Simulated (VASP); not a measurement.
Method: PBE GGA, VASP's PBE PAW potentials (set 64) (plane waves; VASP 6.6.1).

Input for VASP

### KPOINTS
```
Automatic mesh
0
Gamma
5 5 5
0 0 0
```

### INCAR
```
# general
SYSTEM =Hf3N4
PREC   =Accurate
ENCUT  =400
LREAL  =Auto
LASPH  =.True.

# electronic loop
EDIFF  =1E-6
NELM   =100
ALGO   =Normal
LMAXMIX=6

# smearing
ISMEAR =-1
SIGMA  =0.05

# functional
GGA    =PE

# ions
ISIF   =2

# output
LWAVE  =.False.
LCHARG =.False.
```

File POSCAR:
```
Hf3N4
1
   -3.3417700000     3.3417700000     3.3417700000
    3.3417700000    -3.3417700000     3.3417700000
    3.3417700000     3.3417700000    -3.3417700000
Hf N
6 8
Direct
  0.8750000000   0.2500000000   0.1250000000
  0.7500000000   0.3750000000   0.6250000000
  0.6250000000   0.7500000000   0.3750000000
  0.2500000000   0.1250000000   0.8750000000
  0.1250000000   0.8750000000   0.2500000000
  0.3750000000   0.6250000000   0.7500000000
  0.5000000000   0.0000000000   0.6336600000
  0.0000000000   0.1336600000   0.5000000000
  0.8663400000   0.8663400000   0.8663400000
  0.1336600000   0.5000000000   0.0000000000
  0.0000000000   0.6336600000   0.5000000000
  0.5000000000   0.0000000000   0.1336600000
  0.6336600000   0.5000000000   0.0000000000
  0.3663400000   0.3663400000   0.3663400000
```

POTCAR, in this order: Hf_pv N (PBE.64 set). Program: vasp_std.

What VASP printed:

File OUTCAR:
```
 ion  position               nearest neighbor table
   1  0.875  0.250  0.125-  11 2.20  12 2.20   9 2.20  10 2.20   8 2.44  13 2.44  14 2.44   7 2.44
                             4 3.13   5 3.13   5 3.13   6 3.13   2 3.13   2 3.13   4 3.13   6 3.13
   2  0.750  0.375  0.625-   7 2.20  10 2.20  11 2.20  14 2.20   9 2.44  13 2.44   8 2.44  12 2.44
                             3 3.13   6 3.13   6 3.13   5 3.13   1 3.13   1 3.13   3 3.13   5 3.13
   3  0.625  0.750  0.375-   7 2.20  13 2.20   8 2.20  14 2.20  11 2.44  12 2.44   9 2.44  10 2.44
                             5 3.13   6 3.13   4 3.13   2 3.13   2 3.13   6 3.13   4 3.13   5 3.13
   4  0.250  0.125  0.875-   8 2.20  12 2.20   9 2.20  13 2.20  11 2.44   7 2.44  10 2.44  14 2.44
                             5 3.13   6 3.13   1 3.13   3 3.13   1 3.13   5 3.13   6 3.13   3 3.13
   5  0.125  0.875  0.250-   7 2.20  10 2.20   9 2.20   8 2.20  11 2.44  12 2.44  13 2.44  14 2.44
                             4 3.13   1 3.13   3 3.13   4 3.13   1 3.13   2 3.13   3 3.13   2 3.13
   6  0.375  0.625  0.750-  11 2.20  12 2.20  13 2.20  14 2.20   7 2.44   8 2.44   9 2.44  10 2.44
                             3 3.13   2 3.13   3 3.13   4 3.13   4 3.13   2 3.13   1 3.13   1 3.13
   7  0.500  0.000  0.634-   2 2.20   3 2.20   5 2.20   4 2.44   6 2.44   1 2.44
   8  0.000  0.134  0.500-   4 2.20   3 2.20   5 2.20   2 2.44   1 2.44   6 2.44
   9  0.866  0.866  0.866-   1 2.20   4 2.20   5 2.20   2 2.44   3 2.44   6 2.44
  10  0.134  0.500  0.000-   2 2.20   5 2.20   1 2.20   4 2.44   3 2.44   6 2.44
  11  0.000  0.634  0.500-   1 2.20   6 2.20   2 2.20   4 2.44   5 2.44   3 2.44
  12  0.500  0.000  0.134-   1 2.20   4 2.20   6 2.20   5 2.44   3 2.44   2 2.44
  13  0.634  0.500  0.000-   3 2.20   4 2.20   6 2.20   2 2.44   5 2.44   1 2.44
  14  0.366  0.366  0.366-   2 2.20   3 2.20   6 2.20   4 2.44   5 2.44   1 2.44
  LATTYP: Found a body centered cubic cell.
 ALAT       =     6.6835400000
 Subroutine PRICEL returns:
 Original cell was already a primitive cell.
 Subroutine GETGRP returns: Found 24 space group operations
The static configuration has the point symmetry C_3 .
 The point group associated with its full space group is T_d .
The dynamic configuration has the point symmetry C_3 .
 Subroutine INISYM returns: Found 24 space group operations
 Subroutine IBZKPT returns following result:
 Found     10 irreducible k-points:

 Following reciprocal coordinates:
            Coordinates               Weight
  0.000000  0.000000  0.000000      1.000000
  0.200000  0.000000  0.000000     12.000000
  0.400000  0.000000  0.000000     12.000000
  0.200000  0.200000  0.000000     24.000000
  0.400000  0.200000  0.000000     24.000000
...
```

### OSZICAR
```
       N       E                     dE             d eps       ncg     rms          rms(c)
DAV:   1     0.510545058729E+03    0.51055E+03   -0.48072E+04  1200   0.137E+03
DAV:   2    -0.140705051280E+03   -0.65125E+03   -0.62774E+03  1560   0.378E+02
DAV:   3    -0.174538023979E+03   -0.33833E+02   -0.33630E+02  1432   0.754E+01
DAV:   4    -0.175036548382E+03   -0.49852E+00   -0.49699E+00  1408   0.101E+01
DAV:   5    -0.175047073744E+03   -0.10525E-01   -0.10517E-01  1408   0.119E+00    0.131E+02
DAV:   6    -0.149189945697E+03    0.25857E+02   -0.15808E+02  1280   0.384E+01    0.109E+02
DAV:   7    -0.148734268840E+03    0.45568E+00   -0.10033E+01  1384   0.130E+01    0.645E+01
DAV:   8    -0.148657456339E+03    0.76813E-01   -0.61294E-01  1352   0.385E+00    0.156E+01
DAV:   9    -0.148612569750E+03    0.44887E-01   -0.26149E-01  1416   0.186E+00    0.563E+00
DAV:  10    -0.148609432056E+03    0.31377E-02   -0.21609E-02  1384   0.619E-01    0.194E-01
DAV:  11    -0.148609492095E+03   -0.60039E-04   -0.10670E-03  1400   0.150E-01    0.174E-01
DAV:  12    -0.148609485959E+03    0.61360E-05   -0.21173E-05  1484   0.221E-02    0.165E-02
DAV:  13    -0.148609486820E+03   -0.86129E-06   -0.15694E-06   896   0.649E-03
   1 F= -.14860949E+03 E0= -.14860949E+03  d E =-.189313E-05
```

File OUTCAR:
```
------------------------ aborting loop because EDIFF is reached ----------------------------------------
  FORCE on cell =-STRESS in cart. coord.  units (eV):
  Direction    XX          YY          ZZ          XY          YZ          ZX
  --------------------------------------------------------------------------------------
  Total       -0.4023663     -0.4023663     -0.4023663      0.0000000      0.0000000      0.0000000
  in kB       -4.3185949     -4.3185949     -4.3185949      0.0000000      0.0000000      0.0000000
  external PRESSURE =      -4.3185949 kB  Pullay stress =       0.0000000 kB
  volume of cell :      149.28
      direct lattice vectors                 reciprocal lattice vectors
    -3.341770000  3.341770000  3.341770000     0.000000000  0.149621308  0.149621308
     3.341770000 -3.341770000  3.341770000     0.149621308  0.000000000  0.149621308
     3.341770000  3.341770000 -3.341770000     0.149621308  0.149621308  0.000000000
 POSITION                                       TOTAL-FORCE (eV/Angst)
 -----------------------------------------------------------------------------------
     -1.67088      2.50633      3.34177        -0.000000     -0.000000      0.000000
      0.83544      3.34177      1.67089        -0.000000     -0.000000      0.000000
      1.67088      0.83544      3.34177        -0.000000     -0.000000      0.000000
      2.50633      3.34177     -1.67088        -0.000000     -0.000000      0.000000
      3.34177     -1.67088      2.50633        -0.000000     -0.000000      0.000000
      3.34177      1.67088      0.83544        -0.000000     -0.000000      0.000000
      0.44666      3.78843     -0.44666         0.048406      0.048406     -0.048406
      2.11755      1.22422     -1.22422         0.048406     -0.048406      0.048406
      2.89511      2.89511      2.89511        -0.048406     -0.048406     -0.048406
      1.22422     -1.22422      2.11755        -0.048406      0.048406      0.048406
      3.78843     -0.44666      0.44666         0.048406     -0.048406      0.048406
     -1.22422      2.11755      1.22422         0.048406      0.048406     -0.048406
     -0.44666      0.44666      3.78843        -0.048406      0.048406      0.048406
      1.22422      1.22422      1.22422        -0.048406     -0.048406     -0.048406
 -----------------------------------------------------------------------------------
    total drift:                               -0.000000     -0.000000      0.000000
  FREE ENERGIE OF THE ION-ELECTRON SYSTEM (eV)
  ---------------------------------------------------
  free  energy   TOTEN  =      -148.6094868200 eV

  energy  without entropy=     -148.6094849268  energy(sigma->0) =     -148.60948587
```
(Selected blocks of OUTCAR.)

At this cut-off the stress carries a Pulay error, which pulls relaxed volumes low.

The structure comes from a computed database's Hf3N4 entry, a phase known from measurement. The cell was not relaxed at this level.
